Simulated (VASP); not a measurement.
Method: HSE06 screened hybrid, VASP's PBE PAW potentials (set 64) (plane waves; VASP).

Input for VASP

**KPOINTS**
```
kpoints
0
G
 1 1 1
0 0 0
```

INCAR:
```
! general
SYSTEM    =  B32N31O
PREC      =  Normal
ENCUT     =  400   ! plane-wave cut-off (eV)
LREAL     =  Auto   ! projection in real space or not
LASPH     =  T
ISYM      =  0
NELECT    =  258.0

! electronic loop
EDIFF     =  1E-5
NELM      =  50   ! most electronic steps
NELMIN    =  4
ALGO      =  Normal

! smearing
ISMEAR    =  0
SIGMA     =  0.05   ! width (eV)

! functional
GGA       =  PE
LHFCALC   =  T
AEXX      =  0.25
HFSCREEN  =  0.2
PRECFOCK  =  Fast

! ions
ISIF      =  0

! output
LWAVE     =  F
LCHARG    =  F
```

**POSCAR**
```
B32N31O
1
    7.2488848260     0.0000000000     0.0000000000
    0.0000000000     7.2488848260     0.0000000000
    0.0000000000     0.0000000000     7.2488848260
B N O
32 31 1
Direct
  0.4982962063   0.0009346966   0.0013193579
  0.7508850885   0.2486794715   0.0016398785
  0.7508869954   0.0013107952   0.2490634731
  0.9983492985   0.0012046518   0.0015316926
  0.2505415085   0.2486389910   0.0013151162
  0.4983230713   0.5012352069   0.0017871379
  0.7509041063   0.7490189822   0.0013369813
  0.2505241260   0.0009303153   0.2490392631
  0.4892477522   0.2395066845   0.2398946871
  0.7600306613   0.5103200450   0.2398856355
  0.4983123759   0.0013566937   0.5016150244
  0.7599492269   0.2395749392   0.5106076020
  0.7509024952   0.0009321671   0.7493355030
  0.9986162871   0.5012845901   0.0013176094
  0.2508334719   0.7487598051   0.0016451824
  0.9982431802   0.2486964121   0.2490643966
  0.2509783549   0.5012590668   0.2490986505
  0.4983286824   0.7486073243   0.2491061631
  0.9986457566   0.0009293516   0.5016361186
  0.2509823660   0.2487271100   0.5016317283
  0.4886232167   0.5109294295   0.5113574985
  0.7508292434   0.7485679334   0.5015933212
  0.2508273552   0.0012265487   0.7490937419
  0.4983422994   0.2486873982   0.7489828367
  0.7508614171   0.5012743279   0.7489666890
  0.9986120660   0.7490035193   0.2490134960
  0.9981786138   0.5012526455   0.5016329336
  0.2504886023   0.7490550473   0.5017237759
  0.9986266787   0.2486678521   0.7493310043
  0.2504898108   0.5013546629   0.7494957125
  0.4982352417   0.7490696444   0.7494827528
  0.9983102730   0.7487269876   0.7491213785
  0.6244618897   0.1248560423   0.1252229638
  0.8746998481   0.3750831906   0.1252185816
  0.8747017446   0.1248899623   0.3754790317
  0.1243127241   0.1250450666   0.1253910602
  0.3745454228   0.3747804935   0.1253199525
  0.6247380373   0.6250030303   0.1253112015
  0.8745574397   0.8752528315   0.1253888216
  0.3745301547   0.1249400164   0.3751724244
  0.8746400918   0.6249919799   0.3751611706
  0.6247346505   0.1249277390   0.6253650987
  0.8746156438   0.3748100968   0.6253711669
  0.8745485696   0.1250217053   0.8755642237
  0.1248792342   0.6248947695   0.1254091289
  0.3746291034   0.8747147157   0.1254297243
  0.1245981590   0.3749976612   0.3753580413
  0.3744405156   0.6250945089   0.3755390345
  0.6245974707   0.8749482790   0.3753445787
  0.1248974140   0.1250448453   0.6252554988
  0.3744238369   0.3751545708   0.6255504743
  0.6243974922   0.6251166395   0.6255119164
  0.8745079958   0.8746745085   0.6252556042
  0.3746500320   0.1250498183   0.8750737202
  0.6245950730   0.3749748437   0.8753407841
  0.8745197608   0.6249113750   0.8750879392
  0.1245640969   0.8749874637   0.3753570270
  0.1242490993   0.6249201442   0.6253312815
  0.3746362097   0.8752959653   0.6253245648
  0.1245764771   0.3749806409   0.8753665235
  0.3746217436   0.6249308005   0.8757323836
  0.6245837107   0.8749997726   0.8753770043
  0.1246001495   0.8749911121   0.8753456536
  0.6248393791   0.3746441138   0.3751410769
```

POTCAR, in this order: B N O (PBE.64 set). Program: vasp_gam. Read from the step before: WAVECAR.

The cell is charged, with a uniform compensating background. The supercell is sampled at Γ alone, which is coarse: total energies, pressure and levels can be off, energies of defects by several tenths of an eV.

Estimate the energy per atom (σ→0).

```json
{
 "energy per atom (σ→0)": "-9.912 eV/atom"
}
```

File OSZICAR:
```
...
DAV:   4    -0.634374203758E+03    0.53577E-02   -0.72149E-03   368   0.210E-01    0.544E-01
DAV:   5    -0.634372829380E+03    0.13744E-02   -0.13185E-03   374   0.963E-02    0.302E-01
DAV:   6    -0.634372401102E+03    0.42828E-03   -0.37338E-04   382   0.564E-02    0.163E-01
DAV:   7    -0.634372278420E+03    0.12268E-03   -0.90213E-05   368   0.287E-02    0.875E-02
DAV:   8    -0.634372242074E+03    0.36346E-04   -0.22179E-05   238   0.163E-02    0.485E-02
DAV:   9    -0.634372232021E+03    0.10053E-04   -0.95390E-06   214   0.101E-02    0.263E-02
DAV:  10    -0.634372229242E+03    0.27794E-05   -0.15868E-06   200   0.419E-03
   1 F= -.63437223E+03 E0= -.63437223E+03  d E =-.101330E-10
```

The cell is a supercell with a defect, built from BN (zinc blende): O_N, charge -1. The cell's shape comes from a PBE relaxation. The run is not spin-polarised, so no state with unpaired spins was tried.
